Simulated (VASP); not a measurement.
All values below come from revPBE GGA, VASP's PBE PAW potentials (set 64) (plane waves; VASP).

VASP input:

POSCAR:
```
PbI2
1.0
  2.3606009347  -4.0886809331   0.0000000000
  2.3606009347   4.0886809331   0.0000000000
  0.0000000000   0.0000000000   8.9674898147
Pb I
1 2
direct
  0.0000000000   0.0000000000   0.0000000000
  0.3333330000   0.6666670000   0.2034649358
  0.6666670000   0.3333330000   0.7965350642
```

KPOINTS:
```
Automatic mesh
0
gamma
 6 6 3
0 0 0
```

**INCAR**
```
# general
SYSTEM  = PbI2
PREC    = Accurate
ENCUT   = 520
LREAL   = F
LASPH   = T

# electronic loop
EDIFF   = 1E-7
NELM    = 100
ALGO    = Normal
LMAXMIX = 4

# smearing
ISMEAR  = 0
SIGMA   = 0.05

# functional
GGA     = RE

# ions
IBRION  = 2
NSW     = 30
ISIF    = 4
EDIFFG  = -0.01

# output
LWAVE   = F
LCHARG  = F
```

POTCAR, in this order: Pb_d I (PBE.64 set). Program: vasp_std.

Without a dispersion term in the relaxation, distances and binding between the weakly bound layers, chains or molecules are unreliable, and so is what depends on them.

**Question.** Predict the energy per atom (σ→0).

**Answer.** 
```
Item                           Result
---------------------  --------------
energy per atom (σ→0)  -2.659 eV/atom
```

OSZICAR:
```
...
DAV:   3    -0.797712818451E+01    0.42853E-02   -0.58782E-03   692   0.528E-01    0.157E-01
DAV:   4    -0.797631929706E+01    0.80889E-03   -0.16058E-03   848   0.307E-01    0.293E-02
DAV:   5    -0.797622580757E+01    0.93489E-04   -0.13836E-04   794   0.898E-02    0.241E-02
DAV:   6    -0.797617442435E+01    0.51383E-04   -0.42080E-05   728   0.371E-02    0.677E-03
DAV:   7    -0.797616350807E+01    0.10916E-04   -0.13158E-05   730   0.238E-02    0.645E-03
DAV:   8    -0.797616263360E+01    0.87447E-06   -0.40992E-06   690   0.136E-02    0.926E-04
DAV:   9    -0.797616265870E+01   -0.25103E-07   -0.23176E-07   618   0.411E-03
   7 F= -.79761627E+01 E0= -.79761627E+01  d E =-.963162E-03
```

The compound is PbI2 in the 1T layered structure. This cell is one point of a volume scan, at 0.97 of the reference volume. Symmetry was kept, so distortions that lower it aren't found.
